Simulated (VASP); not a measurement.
Elastic constants (GPa) of a crystal from LDA (Ceperley-Alder, Perdew-Zunger), VASP's LDA PAW potentials (set 64) in VASP:

```json
[
 {"": "xx", "xx": "384.1", "yy": "132.6", "zz": "172.3", "yz": "0.0", "xz": "0.0", "xy": "0.0"},
 {"": "yy", "xx": "132.6", "yy": "384.1", "zz": "172.3", "yz": "0.0", "xz": "0.0", "xy": "0.0"},
 {"": "zz", "xx": "172.3", "yy": "172.3", "zz": "538.3", "yz": "0.0", "xz": "0.0", "xy": "0.0"},
 {"": "yz", "xx": "0.0", "yy": "0.0", "zz": "0.0", "yz": "188.8", "xz": "0.0", "xy": "0.0"},
 {"": "xz", "xx": "0.0", "yy": "0.0", "zz": "0.0", "yz": "0.0", "xz": "188.8", "xy": "0.0"},
 {"": "xy", "xx": "0.0", "yy": "0.0", "zz": "0.0", "yz": "0.0", "xz": "0.0", "xy": "125.8"}
]
```

Finite-difference elastic constants of metals are sensitive to mesh and smearing; shear constants can be off by tens of GPa.

Work out the Voigt, Reuss and Hill moduli, Young's modulus and Poisson's ratio.

All eigenvalues are positive (smallest 125.8 GPa), so the crystal is stable. K_V = (C11+C22+C33+2(C12+C13+C23))/9 = (1306.5 + 2×477.2)/9 = 251.2 GPa; G_V = (1306.5 − 477.2 + 3×503.4)/15 = 156.0 GPa. From the compliances, K_R = 242.0 GPa and G_R = 149.8 GPa. Hill: K = 246.6 GPa, G = 152.9 GPa, E = 9KG/(3K+G) = 380.1 GPa, ν = (3K−2G)/(2(3K+G)) = 0.243. K/G = 1.61, below Pugh's 1.75; universal anisotropy A^U = 0.25.

With a density of 7.56 g/cm³, what are the mean sound speeds?

v_l = √((K+4G/3)/ρ) = 7.72 km/s and v_t = √(G/ρ) = 4.50 km/s. The crystal is MoP (space group P-6m2), hexagonal.

The structure comes from a computed database's MoP entry (P-6m2); how it stands against other phases isn't given here. It was relaxed first. The electron count is odd and the run is not spin-polarised, which forces a metal.
